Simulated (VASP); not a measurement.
# Band-edge properties of AsN, part 3 of 3

Aim: the gap of AsN, the masses at its band edges and their response to strain. The cell is generated by rule, not measured, and may not be a known phase.

VASP 6.6.1, plane waves and PAW; the level of theory is named at each step.

Still holding for the runs below: The k-mesh is coarse for a metal.

So far. Step 3 (Bands on a dense mesh): At 53.7 GPa the cell is away from the equilibrium volume of this level: left free, it would expand.

The structure was built from a prototype and need not be the compound's stable phase.

## (6) Bands with HSE06

This step: HSE06; plane waves and PAW (As, N); invented cell (VASP 6.6.1).

A quarter of screened exact exchange corrects much of the semilocal gap error; its cost forces a coarser mesh.

INCAR

```
SYSTEM = AsN
PREC = Accurate
ENCUT = 520
EDIFF = 1E-06
NELM = 100
ISMEAR = 0
SIGMA = 0.02
LREAL = .FALSE.
ALGO = Normal
LHFCALC = .TRUE.
AEXX = 0.25
GGA = PE
HFSCREEN = 0.2
LASPH = .TRUE.
NBANDS = 11
PRECFOCK = Fast
LORBIT = 11
LWAVE = .FALSE.
LCHARG = .FALSE.
KPAR = 4
ISIF = 2
```

POSCAR

```
AsN
1.0
    0.0000000000      2.2285700000      2.2285700000
    2.2285700000      0.0000000000      2.2285700000
    2.2285700000      2.2285700000      0.0000000000
As N
1 1
Direct
    0.0000000000      0.0000000000      0.0000000000
    0.2500000000      0.2500000000      0.2500000000
```

KPOINTS

```
Automatic mesh
0
Gamma
6 6 6
0 0 0
```

KPOINTS_OPT

```
Line mode
8
Line-mode
Reciprocal
  0.00000000   0.00000000   0.00000000 GAMMA
  0.50000000   0.00000000   0.50000000 X

  0.50000000   0.00000000   0.50000000 X
  0.50000000   0.25000000   0.75000000 W

  0.50000000   0.25000000   0.75000000 W
  0.37500000   0.37500000   0.75000000 K

  0.37500000   0.37500000   0.75000000 K
  0.00000000   0.00000000   0.00000000 GAMMA

  0.00000000   0.00000000   0.00000000 GAMMA
  0.50000000   0.50000000   0.50000000 L

  0.50000000   0.50000000   0.50000000 L
  0.62500000   0.25000000   0.62500000 U

  0.62500000   0.25000000   0.62500000 U
  0.50000000   0.25000000   0.75000000 W

  0.50000000   0.25000000   0.75000000 W
  0.50000000   0.50000000   0.50000000 L

  0.50000000   0.50000000   0.50000000 L
  0.37500000   0.37500000   0.75000000 K

  0.62500000   0.25000000   0.62500000 U
  0.50000000   0.00000000   0.50000000 X
```

The projector-augmented-wave data sets are As and N (LDA family, release 64).

The WAVECAR or CHGCAR of an earlier step is read.

Command:

```sh
$ mpirun -np 4 vasp_std
```

Log:

```text
[banner, memory and clock lines left out]
running    4 mpi-ranks, on    1 nodes
 distrk:  each k-point on    1 cores,    4 groups
 distr:  one band on    1 cores,    1 groups

 POSCAR found type information on POSCAR AsN
 POSCAR found :  2 types and       2 ions
 [... a notice as in an earlier step ...]

 LDA part: xc-table for (Slater+PW92), standard interpolation
 found WAVECAR, reading the header
 POSCAR, INCAR and KPOINTS ok, starting setup
 FFT: planning ... GRIDC
 FFT: planning ... GRID_SOFT
 FFT: planning ... GRID
 reading WAVECAR
 the WAVECAR file was read successfully
 initial charge from wavefunction
 entering main loop
       N       E                     dE             d eps       ncg     rms          rms(c)
DAV:   1    -0.119250676233E+02   -0.11925E+02   -0.52235E-01   367   0.552E+00    0.135E+00
DAV:   2    -0.119255497737E+02   -0.48215E-03   -0.66920E-03   397   0.587E-01    0.844E-01
DAV:   3    -0.119239027899E+02    0.16470E-02   -0.15092E-03   373   0.295E-01    0.496E-01
DAV:   4    -0.119234257136E+02    0.47708E-03   -0.49005E-04   358   0.128E-01    0.290E-01
DAV:   5    -0.119233082505E+02    0.11746E-03   -0.18143E-04   382   0.683E-02    0.170E-01
DAV:   6    -0.119232832478E+02    0.25003E-04   -0.44972E-05   385   0.334E-02    0.100E-01
DAV:   7    -0.119232768918E+02    0.63561E-05   -0.10085E-05   385   0.154E-02    0.596E-02
DAV:   8    -0.119232753050E+02    0.15867E-05   -0.25295E-06   212   0.853E-03    0.360E-02
DAV:   9    -0.119232756370E+02   -0.33192E-06   -0.67882E-07   176   0.538E-03
   1 F= -.11923276E+02 E0= -.11922680E+02  d E =-.119170E-02
 Start KPOINTS_OPT (optional k-point list driver)
k-point batch [1-16\80]
       N       E                     dE             ncg
DAV:   1     0.464157220937E+03   -0.56344E+04      360
DAV:   2    -0.109918423480E+03   -0.57408E+03      424
DAV:   3    -0.138383132958E+03   -0.28465E+02      433
DAV:   4    -0.138681512624E+03   -0.29838E+00      427
DAV:   5    -0.138683429271E+03   -0.19166E-02      427
DAV:   6    -0.138683434034E+03   -0.47627E-05      412
DAV:   7    -0.138683434048E+03   -0.13719E-07      310
[...]
k-point batch [65-80\80]
       N       E                     dE             ncg
DAV:   1     0.316243519000E+03   -0.71116E+04      368
DAV:   2    -0.178360732109E+03   -0.49460E+03      462
DAV:   3    -0.199892066186E+03   -0.21531E+02      433
DAV:   4    -0.200115509690E+03   -0.22344E+00      421
DAV:   5    -0.200116469245E+03   -0.95956E-03      412
DAV:   6    -0.200116472168E+03   -0.29230E-05      409
DAV:   7    -0.200116472177E+03   -0.94441E-08      350
```

It took 5.8 min on 4 MPI ranks of AMD EPYC 7R43, shared host; peak memory 0.9 GiB; 23 min of CPU time.

OUTCAR, selected parts (step 6):

```text
   k-points           NKPTS =     16   k-points in BZ     NKDIM =    216   number of bands    NBANDS=     11

   NELECT =      10.0000    total number of electrons

  exchange ACFDT corr.  =         0.00000000  see jH, gK, PRB 81, 115126

 E-fermi :  10.4300

 k-point     1 :       0.0000    0.0000    0.0000
  band No.  band energies     occupation
      1     -14.2716      2.00000
      2       3.9978      2.00000
      3       3.9978      2.00000
      4       3.9978      2.00000
      5       4.5402      2.00000
      6      12.6312      0.00000
      7      12.6312      0.00000
      8      12.6312      0.00000
      9      20.3905      0.00000
     10      24.0074      0.00000
    ...

  Total        8.1289721      8.1289721      8.1289721      0.0000000      0.0000000      0.0000000
  in kB      588.3521980    588.3521980    588.3521980      0.0000000      0.0000000      0.0000000
  external PRESSURE =     588.3521980 kB  Pullay stress =       0.0000000 kB

 POSITION                                       TOTAL-FORCE (eV/Angst)
 -----------------------------------------------------------------------------------
      0.00000      0.00000      0.00000         0.000000     -0.000000      0.000000
      1.11428      1.11428      1.11428        -0.000000      0.000000     -0.000000
 -----------------------------------------------------------------------------------
    total drift:                                0.000000     -0.000001     -0.000000

  FREE ENERGIE OF THE ION-ELECTRON SYSTEM (eV)
  ---------------------------------------------------
  free  energy   TOTEN  =       -11.9232756370 eV

  energy  without entropy=      -11.9220839413  energy(sigma->0) =      -11.92267979

[... 7 parts as in an earlier step ...]

[... 9 further parts left out ...]
```

This step gave:

```
SCF cycles              : 9
free energy (TOTEN)     : -11.92 eV
energy at zero smearing : -11.92 eV
Fermi energy            : 10.43 eV
pressure                : 58.84 GPa
```

The electronic bands at the labelled points (eV, zero at the Fermi level; # counts the bands kept):

```
          point      #1      #2      #3     #4     #5    #6    #7     #8
              Γ   -6.43   -6.43   -6.43  -5.89   2.20  2.20  2.20   9.96
0.57 of the way  -12.71   -8.74   -8.74  -1.88  -0.92  5.71  5.71   6.53
              X  -15.93   -9.76   -9.76  -3.51  -1.25  7.75  8.00   8.00
0.43 of the way  -15.81  -10.26  -10.25  -2.24  -0.32  6.52  7.40   8.07
              W  -15.60  -10.94  -10.89   0.79   1.36  3.20  6.54   8.18
0.43 of the way  -15.60  -11.34  -10.10  -0.44   1.37  4.18  6.94   7.85
              K  -15.63  -11.56   -9.18  -1.94   1.37  6.03  6.57   7.50
0.43 of the way  -13.37   -9.99   -7.43  -1.33   1.94  3.41  3.74   9.90
              Γ   -6.43   -6.43   -6.43  -5.89   2.20  2.20  2.20   9.96
0.57 of the way  -12.86   -7.29   -7.29  -3.35   2.92  3.19  3.19  10.61
              L  -15.85   -7.72   -7.72  -3.63   3.17  3.17  4.31  10.59
0.57 of the way  -15.52  -10.62   -8.47  -1.43   1.78  4.74  4.88   9.56
              U  -15.63  -11.56   -9.18  -1.94   1.37  6.03  6.57   7.50
0.43 of the way  -15.61  -11.44   -9.76  -1.01   1.37  4.70  7.12   7.60
              W  -15.60  -10.94  -10.89   0.79   1.36  3.20  6.54   8.18
0.43 of the way  -15.47  -10.89   -9.04  -0.47   1.31  3.85  6.14   8.81
              L  -15.85   -7.72   -7.72  -3.63   3.17  3.17  4.31  10.59
0.43 of the way  -15.63   -9.78   -8.19  -1.81   1.89  4.22  4.71  10.49
              K  -15.63  -11.56   -9.18  -1.94   1.37  6.03  6.57   7.50
      jump to U  -15.63  -11.56   -9.18  -1.94   1.37  6.03  6.57   7.50
0.43 of the way  -15.82  -10.72   -9.56  -2.68  -0.24  7.23  7.47   7.50
              X  -15.93   -9.76   -9.76  -3.51  -1.25  7.75  8.00   8.00
```

Of the projections kept (As, N), the largest for each band there; the rest of the weight can lie on other orbitals:

```
point       #1      #2      #3       #4       #5       #6       #7       #8
    Γ   N 0.79  N 0.79  N 0.79   N 0.57  As 0.96  As 0.96  As 0.96  As 0.99
    X  As 0.76  N 0.60  N 0.60  As 0.76  As 0.60   N 0.84  As 0.53  As 0.53
    W  As 0.78  N 0.60  N 0.52   N 0.65   N 0.65  As 0.77  As 0.78  As 0.55
    K  As 0.76  N 0.54  N 0.62  As 0.68   N 0.65  As 0.51  As 0.60  As 0.60
    Γ   N 0.79  N 0.79  N 0.79   N 0.57  As 0.96  As 0.96  As 0.96  As 0.99
    L  As 0.66  N 0.69  N 0.69  As 0.62  As 0.85  As 0.85   N 0.79  As 0.54
```

The electronic bands as a text plot (rows in eV, shown from -8.0 to 6.5 only):

```
    6.2 |    **    *     *                    **             **
    5.6 |    **     *     *                  **             **
    5.0 |               * *                  *       **    **
    4.4 |   *          *   *            *****   *      ****
    3.8 |            *     ****        *   *     *  ***
    3.2 |  *          *     ****     ******       **   ***
    2.6 | *                    *** **     **           * *
    2.0 |**               ****  ******      ***       *   ****
    1.4 |            *****    **               *******
    0.8 |  *          *                           **          *
    0.2 |           **                           *  *
   -0.4 |   *      *   *                                       *
   -1.0 |    ******       ****                  *    *          *
   -1.6 |   ***     *   **                  ****          ****
   -2.2 |          *          *            *          *       *
   -2.9 |  *   *                                               *
   -3.5 |       ***            *     ******            ***      *
   -4.1 |                           *
   -4.7 | *                     ** *
   -5.3 |
   -5.9 |*                        *
   -6.5 |**                    ******
   -7.1 |  *                  *      **
   -7.7 | *                 ** *   *   *****           ***
         Γ       X    W  K        Γ      L     U  W     L   K|U X
```

Of the bands kept, 2 cross the Fermi level on this path.

## (7) Results

```
gap, LDA                               : none
gap with spin-orbit coupling           : none
gap, HSE06 without spin-orbit coupling : none
```

At this level the bands overlap or touch. Masses were not obtained, since there is no gap at this level. The strain response was not obtained, since there is no gap at this level.

[Lines on the potential files, build, host, timing and source positions are cut from VASP's logs without a mark.]

[Logs are printed without paths, hosts, clocks, repeated set-up lines and the standing remarks that a program may print on its own settings, such as how far it seeks lower states.]

[Hosts, paths, dates, database ids (printed as entryN), source tags and the programs' standing remarks are cut or masked in the printed files.]

[In band tables of VASP the shares of atoms and orbitals are scaled to a sum of 1 inside the atoms' spheres.]
